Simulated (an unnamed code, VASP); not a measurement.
**Rh (Rh wire along [100], 4 atoms a period) in two plane-wave programs**

Wanted: the spread between two codes on one cell, functional and k mesh. Of the first pair: The structure shown is the start of the unnamed-code relaxation below; VASP solves that cell, so the two are compared at the walk's first step.

Main program and level: unnamed code; plane waves, with VASP 6.6.1 beside it; PBE.

## 1. Set-up

The cell holds 4 atoms: 4 Rh. Cell: a = 8.715 Å, b = 8.715 Å, c = 3.830 Å, α = 90.0°, β = 90.0°, γ = 90.0°. Vacuum lies along a and b. The structure's axis is c.

## 2. The unnamed code: relaxation, PBE

The unnamed code runs on its PAW soft_1 files.

The two programs are compared at the cell with which this relaxation starts, whose forces are those of its first step.

Input file input.yaml:

```yaml
crystal:
  lattice:
    - [8.715, 0.0, 0.0]
    - [0.0, 8.715, 0.0]
    - [0.0, 0.0, 3.83]
  atoms:
    - { symbol: Rh, position: [0.390131956, 0.390131956, 0.0] }
    - { symbol: Rh, position: [0.609868044, 0.609868044, 0.0] }
    - { symbol: Rh, position: [0.390131956, 0.609868044, 0.5] }
    - { symbol: Rh, position: [0.609868044, 0.390131956, 0.5] }
kpoints:
  mp_grid: { grid: [1, 1, 21] }
scf:
  occupations: { method: fermi_dirac, width: 0.05 }
hamiltonian:
  xc: pbe
  pseudopotentials: { kind: paw, paw: { folder: soft_1 } }
relax:
  cell: { fix: [a, b, alpha, beta, gamma] }
  max_steps: 45
  f_tol: 0.03
```

On the command line:

```sh
$ dft run input.yaml --threads 4 --pin off --max-ram 16384MiB --backend cpu --events-out ev --progress --plain --runs-dir out
```

Numbers of over 12 decimals in the logs are rounded to 6 here.

The log of the run:

```text
Engine: dft, aarch64-unknown-linux-gnu
Pseudopotentials: kind: paw
Pseudopotential: Rh, paw, valence charge 17, recommended cutoff 420 eV (normal), soft_1/Rh.paw
Functional definition: PBE
  parameter kappa = 0.804
  parameter beta = 0.066725
  exchange = pbe_x(kappa = kappa, mu = beta*pi^2/3)
  correlation = pbe_c(beta = beta)
Crystal: 4 atoms, lattice volume = 290.893 Å³
Basis set: ecut = 420 eV, 5701 PW (Γ), exchange–correlation on 120×120×54 points (8 copies of the dense FFT grid, shifted against one another)
Bands: 41, of which v1, the nominal top of the filled ones, is band 34 counted from 1 (33 counted from 0)
Symmetry: 16 space group operations
Space group: P42/mcm (ITA 132), of the structure as read, at distance tolerance 6.6e-5 Å
k-points: 11 of 21
Non-local potential: Rh, projectors of the file, l = 0: 3, l = 1: 2, l = 2: 2, l = 3: 1
PAW form: soft (Blöchl's): semilocal exchange-correlation on the pseudo side does not see the compensation charge
PAW one-centre angular grid: Rh, 590 points (default); XC on 64 Gauss nodes
Initial density: superposition of atomic densities (neutral atoms: chi_scale 0, normalization atom)
Initial wavefunctions: pseudopotential atomic-orbital guess
Functional: x = pbe(κ = 0.804, μ = 0.219515), c = pbe(β = 0.066725)
SCF iter   1: F=—  HF=-25604.177847 eV  |F-HF|=—  |Δ(HF+E_count)|=         —  Δρ=3.23e-2  dr2=6.55e0  ethr=3.10e-3  ⟨swp⟩=6.5  Hψ=1733  notcnv=0
preconditioner: auto → LDOS  [metal: Δε(μ)=0.024 eV  Ē_g=3.473 eV  σ=0.050 eV  W_gap=0.12  n_scr=42 (ndim 8)  ℏωp=13.1 eV  f_vac=0.597  D(μ)=20.96/eV (n_scr^D=228)  β→1.0]
SCF iter   2: F=—  HF=-25604.725520 eV  |F-HF|=—  |Δ(HF+E_count)|=   5.48e-1  Δρ=4.45e-2  dr2=9.12e0  ethr=3.10e-3  ⟨swp⟩=3.0  Hψ=1340  notcnv=0
SCF iter   3: F=—  HF=-25602.346482 eV  |F-HF|=—  |Δ(HF+E_count)|=    2.38e0  Δρ=8.89e-3  dr2=2.75e-1  ethr=3.10e-3  ⟨swp⟩=3.0  Hψ=1093  notcnv=0
SCF iter   4: F=—  HF=-25602.305036 eV  |F-HF|=—  |Δ(HF+E_count)|=   4.14e-2  Δρ=5.19e-3  dr2=4.14e-2  ethr=4.05e-4  ⟨swp⟩=2.0  Hψ=782  notcnv=0
SCF iter   5: F=—  HF=-25602.299790 eV  |F-HF|=—  |Δ(HF+E_count)|=   5.25e-3  Δρ=1.94e-3  dr2=9.09e-3  ethr=6.09e-5  ⟨swp⟩=2.1  Hψ=850  notcnv=0
SCF iter   6: F=—  HF=-25602.298528 eV  |F-HF|=—  |Δ(HF+E_count)|=   1.26e-3  Δρ=6.41e-4  dr2=1.46e-3  ethr=1.34e-5  ⟨swp⟩=2.2  Hψ=672  notcnv=0
SCF iter   7: F=—  HF=-25602.298348 eV  |F-HF|=—  |Δ(HF+E_count)|=   1.79e-4  Δρ=2.04e-4  dr2=1.32e-4  ethr=2.14e-6  ⟨swp⟩=2.1  Hψ=666  notcnv=0
SCF iter   8: F=—  HF=-25602.298337 eV  |F-HF|=—  |Δ(HF+E_count)|=   1.12e-5  Δρ=4.76e-5  dr2=4.94e-6  ethr=1.94e-7  ⟨swp⟩=2.0  Hψ=602  notcnv=0
SCF iter   9: F=—  HF=-25602.298018 eV  |F-HF|=—  |Δ(HF+E_count)|=   3.19e-4  Δρ=1.04e-5  dr2=2.52e-7  ethr=7.26e-9  ⟨swp⟩=2.0  Hψ=656  notcnv=0
SCF iter  10: F=-25602.298018 eV  HF=-25602.298018 eV  |F-HF|=1.08e-8  |Δ(HF+E_count)|=   1.11e-7  Δρ=1.93e-6  dr2=5.82e-9  ethr=1.47e-10  ⟨swp⟩=4.2  Hψ=1496  notcnv=0
SCF 1 converged in 10 iterations: F = -25602.298018 eV  dr2 = 5.82e-9
  greatest PAW one-centre occupation: 1.000 electrons in one spin orbital (limit 2), on the Rh atom at site 3 (counted from 0), in its partial waves of l = 0
relax step   1: F+E_penalty+E_count = -25602.29801835 eV  Δ(F+E_penalty+E_count) = +0.000e0 eV  max|allowed force component| = 1.719e0 eV/Å  Δτ_max = 0.0000 Å  P = -4.002 GPa  Ω = 290.893 Å³  fix = [a, b, alpha, beta, gamma]  reactions: a -3.770, b -3.770 GPa  (10 SCF iters, dr2 threshold 1.00e-7 eV, accepted)
[...]
relax step   4: F+E_penalty+E_count = -25603.12792734 eV  Δ(F+E_penalty+E_count) = -8.968e-2 eV  max|allowed force component| = 1.313e-1 eV/Å  Δτ_max = 0.0374 Å  P = -0.138 GPa  Ω = 284.552 Å³  energy of the carried Pulay correction = +6.042e-4 eV  fix = [a, b, alpha, beta, gamma]  reactions: a -0.372, b -0.372 GPa  (6 SCF iters, dr2 threshold 4.00e-7 eV, accepted)
[...]
relax step   5: F+E_penalty+E_count = -25603.13395863 eV  Δ(F+E_penalty+E_count) = -6.031e-3 eV  max|allowed force component| = 1.187e-1 eV/Å  Δτ_max = 0.0180 Å  P = +0.107 GPa  Ω = 288.105 Å³  energy of the carried Pulay correction = +2.640e-4 eV  fix = [a, b, alpha, beta, gamma]  reactions: a +0.117, b +0.117 GPa  (5 SCF iters, dr2 threshold 4.00e-7 eV, accepted)
[...]
relax step   6: F+E_penalty+E_count = -25603.13581228 eV  Δ(F+E_penalty+E_count) = -1.854e-3 eV  max|allowed force component| = 1.322e-2 eV/Å  Δτ_max = 0.0065 Å  P = -0.097 GPa  Ω = 287.697 Å³  energy of the carried Pulay correction = +3.029e-4 eV  fix = [a, b, alpha, beta, gamma]  reactions: a -0.137, b -0.137 GPa  (5 SCF iters, dr2 threshold 4.00e-7 eV, accepted)
[...]
relax step   7: F+E_penalty+E_count = -25603.13530072 eV  Δ(F+E_penalty+E_count) = +5.116e-4 eV  max|allowed force component| = 1.310e-2 eV/Å  Δτ_max = 0.0000 Å  P = -0.090 GPa  Ω = 287.697 Å³  fix = [a, b, alpha, beta, gamma]  reactions: a -0.130, b -0.130 GPa  stress off target by 7.93e-3 GPa on what of the cell is left free  SCF on the basis re-selected at this cell (its energy is not comparable with the rows above)  (6 SCF iters)
basis re-selected at this cell: Δ(F+E_penalty+E_count) = +5.116e-4 eV, ΔP = +0.008 GPa vs the last step (what re-selecting the basis moved, of the pressure what is left beyond the Pulay correction that the steps carried, after the strain that the cell walked since its last selection, with what the two solves' SCF thresholds leave and, on support functions, any second-order correction that the steps lacked; it is no m [...]
SCF converged after 6 iterations
Free energy (F): -25603.135301 eV
Harris-Foulkes:  -25603.135301 eV  (|F-HF|=7.28e-12)
Internal energy: -25603.035849 eV  (E = F + TS)
E sigma→0 (E₀):  -25603.085575 eV
Entropy (-TS):   -0.099452 eV (-24.863 meV/atom)
Fermi energy:    1.039336 eV
--- Per-component energies (eV) ---
  E_band       = -1733.945028
  E_kinetic    = 2145.974625
  E_local      = -25389.845734  (includes V_loc(G=0)·N_el)
  E_nonlocal   = 1210.069295
  E_hartree    = 11231.027914
  E_xc         = -796.447852
  E_vxc        = -997.766841  (∫ρ·V_xc dr)
  E_paw        = -14419.690882  (= ΣΔE_a)
  E_vpaw       = -1164.432452  (= ΣTr[D̂ρ^β])
  E_aug_tail   = 0.000381  (compensation charges beyond the density's cutoff)
  E_ewald      = 415.876405
  E_smearing   = -0.099452  (= −TS)
  E_closure    = 0.000000  (closes the sum)
  Σ components = -25603.135301   (vs F -25603.135301, Δ=0.00e0)
--- Forces (eV/Å), atoms counted from 1 ---
  atom   1  Rh     0.01310427     0.01310427     0.00000000
  atom   2  Rh    -0.01310427    -0.01310427     0.00000000
  atom   3  Rh     0.01310427    -0.01310427     0.00000000
  atom   4  Rh    -0.01310427     0.01310427     0.00000000
  max |Σ_I F_I| component: 3.47e-18 eV/Å
--- Stress (GPa, compression-positive) ---
       -0.130437       0.000000       0.000000
        0.000000      -0.130437       0.000000
        0.000000       0.000000      -0.007929
  P = ⅓ Tr σ = -0.0896 GPa (-0.896 kbar)
--- Relaxed structure (6 steps of the walk, 6 accepted, 1 SCFs on fresh bases) ---
  F+E_penalty+E_count = -25603.13530072 eV   max|allowed force component| = 1.310e-2 eV/Å   (the final SCF, on the basis selected at the relaxed cell)
  cell:  # Å, volume = 287.6970 Å³
    - [8.715, 0.0, 0.0]
    - [0.0, 8.715, 0.0]
    - [0.0, 0.0, 3.787917]
  atoms:
    - { symbol: Rh, position: [0.400946, 0.400946, 0.0] }
    - { symbol: Rh, position: [0.599054, 0.599054, 0.0] }
    - { symbol: Rh, position: [0.400946, 0.599054, 0.500000] }
    - { symbol: Rh, position: [0.599054, 0.400946, 0.500000] }
```

It took 12 s on 4 threads of Arm Neoverse V1, shared host; peak memory 0.62 GiB.

The column dr2 measures how far the density is from self-consistency, as an energy; F and HF (Harris–Foulkes) agree once it is small.

## 3. VASP: single point, PBE, start cell, pair 1

The same cell, functional, mesh and smearing now go to VASP, with its own data sets.

Lines of VASP's logs that name or quote its potential files are left out.

Input file INCAR:

```
SYSTEM = Rh
PREC = Accurate
ENCUT = 400
EDIFF = 1E-06
NELM = 120
ISMEAR = -1
SIGMA = 0.05
LREAL = .FALSE.
ALGO = Normal
GGA = PE
NBANDS = 37
LASPH = .TRUE.
LORBIT = 11
LWAVE = .FALSE.
LCHARG = .FALSE.
ISIF = 2
GGA_COMPAT = .FALSE.
```

Input file POSCAR:

```
Rh
1.0
    8.7150000000      0.0000000000      0.0000000000
    0.0000000000      8.7150000000      0.0000000000
    0.0000000000      0.0000000000      3.8300000000
Rh
4
Direct
    0.3901319564      0.3901319564      0.0000000000
    0.6098680436      0.6098680436      0.0000000000
    0.3901319564      0.6098680436      0.5000000000
    0.6098680436      0.3901319564      0.5000000000
```

Input file KPOINTS:

```
Automatic mesh
0
Gamma
1 1 21
0 0 0
```

PAW data sets: Rh_pv (PBE family, release 64).

On the command line:

```sh
$ mpirun -np 1 vasp_std
```

The log of the run:

```text
[banner, memory and clock lines left out]
running    1 mpi-ranks, on    1 nodes
 distrk:  each k-point on    1 cores,    1 groups
 distr:  one band on    1 cores,    1 groups

 POSCAR found type information on POSCAR Rh
 POSCAR found :  1 types and       4 ions
 LDA part: xc-table for (Slater+PW92), standard interpolation
 POSCAR, INCAR and KPOINTS ok, starting setup
 FFT: planning ... GRIDC
 FFT: planning ... GRID_SOFT
 FFT: planning ... GRID
 WAVECAR not read
 entering main loop
       N       E                     dE             d eps       ncg     rms          rms(c)
DAV:   1     0.371771496376E+03    0.37177E+03   -0.32465E+04  1126   0.114E+03
DAV:   2    -0.593261785881E+01   -0.37770E+03   -0.36610E+03   956   0.326E+02
DAV:   3    -0.210281114220E+02   -0.15095E+02   -0.13695E+02   950   0.584E+01
DAV:   4    -0.214650509094E+02   -0.43694E+00   -0.43031E+00   883   0.910E+00
DAV:   5    -0.214811064025E+02   -0.16055E-01   -0.16047E-01  1060   0.158E+00    0.928E+00
DAV:   6    -0.198823789410E+02    0.15987E+01   -0.36855E+00   829   0.122E+01    0.380E+00
DAV:   7    -0.196360800294E+02    0.24630E+00   -0.13478E+00   922   0.501E+00    0.103E+00
DAV:   8    -0.196213360377E+02    0.14744E-01   -0.48440E-02   897   0.165E+00    0.545E-01
DAV:   9    -0.196075846750E+02    0.13751E-01   -0.12443E-02   952   0.773E-01    0.169E-01
DAV:  10    -0.196087159670E+02   -0.11313E-02   -0.26894E-03   966   0.298E-01    0.106E-01
DAV:  11    -0.196121267313E+02   -0.34108E-02   -0.23863E-03   872   0.254E-01    0.547E-02
DAV:  12    -0.196142129958E+02   -0.20863E-02   -0.56328E-04   947   0.103E-01    0.236E-02
DAV:  13    -0.196151869081E+02   -0.97391E-03   -0.18273E-04   856   0.511E-02    0.150E-02
DAV:  14    -0.196152030522E+02   -0.16144E-04   -0.28931E-05   865   0.326E-02    0.839E-03
DAV:  15    -0.196152079740E+02   -0.49218E-05   -0.71872E-06   816   0.257E-02    0.284E-03
DAV:  16    -0.196152083943E+02   -0.42032E-06   -0.77076E-07   555   0.802E-03
   1 F= -.19615208E+02 E0= -.19514091E+02  d E =-.202235E+00
```

[end of part 1 of 2]

[Lines on the potential files, build, host, timing and source positions are cut from VASP's logs without a mark.]

[Logs are printed without paths, hosts, clocks, repeated set-up lines and the standing remarks that a program may print on its own settings, such as how far it seeks lower states.]

[Hosts, paths, dates, database ids (printed as entryN), source tags and the programs' standing remarks are cut or masked in the printed files.]

[VASP runs that did not converge can be left out without a line of their own.]
